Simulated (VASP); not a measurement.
## A VASP 6.6.1 single-point calculation on KH

INCAR

```
LREAL = .FALSE.
EDIFF = 1E-7
SIGMA = 0.02
ISMEAR = -1
IBRION = -1
LWAVE = .FALSE.
LCHARG = .FALSE.
ISIF = 2
NSW = 0
NELM = 72
NBANDS = 12
LASPH = .TRUE.
ENCUT = 200
GGA = PE
PREC = Accurate
```

KPOINTS

```
KPOINTS created by Atomic Simulation Environment
0
Gamma
6 6 6
0 0 0
```

POSCAR

```
K  H
 1.0000000000000000
    -0.1191000000000000    3.0638000000000001    3.1633000000000000
     3.0708000000000002   -0.1117000000000000    3.1558999999999999
     3.0148000000000001    3.0004000000000000   -0.0557000000000000
 K   H
   1   1
Cartesian
  5.9457571500000004  5.8706438299999997  6.1541123700000000
  1.3987593400000000  1.5447121100000001  1.6094049500000001
```

The recommended PBE PAW datasets give the neutral cell 10 valence electrons.

Command

```
mpirun -np 1 vasp_std
```

OSZICAR

```
N       E                     dE             d eps       ncg     rms          rms(c)
DAV:   1     0.148065798275E+02    0.14807E+02   -0.26929E+03  2856   0.340E+02
DAV:   2    -0.471320686993E+01   -0.19520E+02   -0.19288E+02  3264   0.102E+02
DAV:   3    -0.535424520998E+01   -0.64104E+00   -0.63995E+00  4196   0.133E+01
DAV:   4    -0.536593061996E+01   -0.11685E-01   -0.11683E-01  3316   0.186E+00
DAV:   5    -0.536634582293E+01   -0.41520E-03   -0.41519E-03  4104   0.217E-01    0.432E+00
DAV:   6    -0.476909251711E+01    0.59725E+00   -0.55258E-01  3204   0.218E+00    0.263E+00
DAV:   7    -0.463847630975E+01    0.13062E+00   -0.66094E-01  3320   0.223E+00    0.115E+00
DAV:   8    -0.466463103861E+01   -0.26155E-01   -0.57524E-02  3008   0.894E-01    0.198E-01
DAV:   9    -0.466689541524E+01   -0.22644E-02   -0.14199E-02  3456   0.401E-01    0.150E-01
DAV:  10    -0.466687259518E+01    0.22820E-04   -0.12350E-03  3224   0.125E-01    0.360E-02
DAV:  11    -0.466691464025E+01   -0.42045E-04   -0.46507E-04  3280   0.661E-02    0.242E-02
DAV:  12    -0.466691058685E+01    0.40534E-05   -0.66919E-05  3416   0.277E-02    0.795E-03
DAV:  13    -0.466691084538E+01   -0.25853E-06   -0.31162E-06  3412   0.701E-03    0.241E-03
DAV:  14    -0.466691099139E+01   -0.14601E-06   -0.58643E-07  3184   0.354E-03    0.739E-04
DAV:  15    -0.466691099049E+01    0.89983E-09   -0.33849E-08  3312   0.746E-04
   1 F= -.46669110E+01 E0= -.46669110E+01  d E =-.655426E-11
```

From OUTCAR

```
k-points           NKPTS =    112   k-points in BZ     NKDIM =    112   number of bands    NBANDS=     12

   NELECT =      10.0000    total number of electrons

   dimension x,y,z NGX =    20 NGY =   20 NGZ =   20
   dimension x,y,z NGXF=    40 NGYF=   40 NGZF=   40

  energy-cutoff  :      200.00
  volume of cell :       61.01
      direct lattice vectors                 reciprocal lattice vectors
    -0.119100000  3.063800000  3.163300000    -0.155096338  0.158746606  0.156532790
     3.070800000 -0.111700000  3.155900000     0.158359274 -0.156200093  0.157249213
     3.014800000  3.000400000 -0.055700000     0.164269062  0.165372816 -0.153986277

 k-points in reciprocal lattice and weights: KPOINTS created by Atomic Simulation Env
   0.00000000  0.00000000  0.00000000       0.005
   0.16666667  0.00000000  0.00000000       0.009
   0.33333333 -0.00000000 -0.00000000       0.009
   0.50000000 -0.00000000  0.00000000       0.005
   0.00000000  0.16666667  0.00000000       0.009
   0.16666667  0.16666667  0.00000000       0.009
   0.33333333  0.16666667 -0.00000000       0.009
   0.50000000  0.16666667 -0.00000000       0.009
   ...

 E-fermi :  -1.6128

 k-point     1 :       0.0000    0.0000    0.0000
  band No.  band energies     occupation
      1     -31.3522      2.00000
      2     -14.8018      2.00000
      3     -14.7994      2.00000
      4     -14.7595      2.00000
      5      -3.5704      2.00000
      6       3.4430      0.00000
      7       4.7406      0.00000
      8       4.8747      0.00000
      9       5.1779      0.00000
     10       6.3947      0.00000
     11       6.6286      0.00000
     12      10.1507      0.00000

 k-point     2 :       0.1667    0.0000    0.0000
  band No.  band energies     occupation
      1     -31.3500      2.00000
      2     -14.8066      2.00000
      3     -14.8031      2.00000
      4     -14.7924      2.00000
      5      -3.3088      2.00000
      6       2.5738      0.00000
      7       4.8581      0.00000
      8       5.2819      0.00000
      9       5.8464      0.00000
     10       6.2594      0.00000
     11       6.4587      0.00000
     12       9.0826      0.00000

 k-point     3 :       0.3333   -0.0000   -0.0000
  band No.  band energies     occupation
      1     -31.3458      2.00000
      2     -14.8665      2.00000
      3     -14.8144      2.00000
      4     -14.8090      2.00000
      5      -2.7409      2.00000
      6       1.6938      0.00000
      7       4.7842      0.00000
      8       5.2342      0.00000
      9       6.1846      0.00000
     10       6.6069      0.00000
     11       6.7939      0.00000
     12       8.0887      0.00000

 k-point     4 :       0.5000   -0.0000    0.0000
  band No.  band energies     occupation
      1     -31.3437      2.00000
      2     -14.8995      2.00000
      3     -14.8190      2.00000
      4     -14.8130      2.00000
      5      -2.4043      2.00000
      6       1.3703      0.00000
      7       4.6521      0.00000
      8       5.0978      0.00000
      9       5.8825      0.00000
     10       7.2640      0.00000
     11       7.3892      0.00000
     12       7.7046      0.00000

 ...

  Total       -0.6909027     -0.7133144     -0.7560778      0.0210154      0.1303236     -0.0930348
  in kB      -18.1431249    -18.7316554    -19.8546256      0.5518656      3.4223025     -2.4430958
  external PRESSURE =     -18.9098020 kB  Pullay stress =       0.0000000 kB

 POSITION                                       TOTAL-FORCE (eV/Angst)
 -----------------------------------------------------------------------------------
      5.94576      5.87064      6.15411        -0.128285      0.137352      0.124778
      1.39876      1.54471      1.60940         0.128285     -0.137352     -0.124778
 -----------------------------------------------------------------------------------
    total drift:                               -0.000110     -0.000081     -0.000127

  FREE ENERGIE OF THE ION-ELECTRON SYSTEM (eV)
  ---------------------------------------------------
  free  energy   TOTEN  =        -4.6669109905 eV

  energy  without entropy=       -4.6669109905  energy(sigma->0) =       -4.66691099
```

It converged. Results: gap between bands v and c on the k mesh 3.43 eV; least direct gap on the k mesh 3.75 eV; pressure -1.9 GPa; largest force 0.23 eV/Å. Band v is the last that the valence electrons fill when counted band by band, and c is the next.

These settings aren't sound, so the numbers aren't properties of the crystal.

On sound settings PBE gives a gap of 3.44 eV on its mesh and a pressure of -0.2 GPa for the intended cell.

The run took about 8.6 s on one core of a shared host (Intel Xeon 6975P-C) and held 0.13 GiB at most.
